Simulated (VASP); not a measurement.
VASP runs on AgI (zinc blende) share one base input (PBE GGA, plane waves, VASP's PBE PAW potentials (set 64)) and change the settings named in each case.

**KPOINTS**
```
Automatic mesh
0
Gamma
6 6 6
0 0 0
```

**POSCAR**
```
AgI
1
    0.0000000000     3.3150000000     3.3150000000
    3.3150000000     0.0000000000     3.3150000000
    3.3150000000     3.3150000000     0.0000000000
Ag I
1 1
Direct
  0.0000000000   0.0000000000   0.0000000000
  0.2500000000   0.2500000000   0.2500000000
```

INCAR:
```
EDIFF=1E-6
ISIF=2   # forces and stress, cell fixed
LWAVE=.FALSE.
LMAXMIX=4
SYSTEM=AgI
GGA=PE
LREAL=.FALSE.   # projection in real space or not
ALGO=Normal
ENCUT=400
LCHARG=.FALSE.
PREC=Accurate
ISMEAR=0   # Gaussian
LASPH=.TRUE.
SIGMA=0.05   # width (eV)
NELM=100   # most electronic steps
```

POTCAR, in this order: Ag I (PBE.64 set). Program: vasp_std.

| change | E(σ→0) (eV/atom) | gap on the mesh (eV) | −TS (eV) |
|---|---|---|---|
| base run | -2.3953 | 1.34 | 0.0000 |
| NELECT = 17.5 | -2.9023 | 0.00 | -0.0020 |
| NELECT = 17.9 | ___ | 0.00 | -0.0021 |
| NELECT = 17.98 | -2.4200 | 0.00 | -0.0003 |
| NELECT = 18.02 | ___ | 0.00 | -0.0006 |
| NELECT = 18.1 | -2.1650 | 0.00 | -0.0007 |
| NELECT = 18.5 | -1.0970 | 0.00 | -0.0030 |

Problem. Fill in the missing entries.

Solution. 
- NELECT = 17.9, E(σ→0) (eV/atom): -2.5116
- NELECT = 18.02, E(σ→0) (eV/atom): -2.3529

Charged cells carry a uniform compensating background. Their energies depend on the zero chosen for the average potential, so they don't show which charge is more stable. A gap of 0.00 here means that the Fermi level lies in a partly filled band, not that the band gap has closed. With so few carriers, the 6×6×6 mesh samples the band edges coarsely, which affects −TS and the energies at small doping. Unless said otherwise, spin-orbit coupling is left out, though it shifts the bands of the heavy elements here.

Left out are runs that ran out of time, are held back, or changed the cell or the kind of run, fixed moments of cells without a moment, rows past the twelfth, gaps on odd meshes, pressures of charged cells and columns that move by less than the noise.

The compound is AgI in the zinc blende structure, whereas wurtzite is the usual form. The cell was not relaxed at this level.
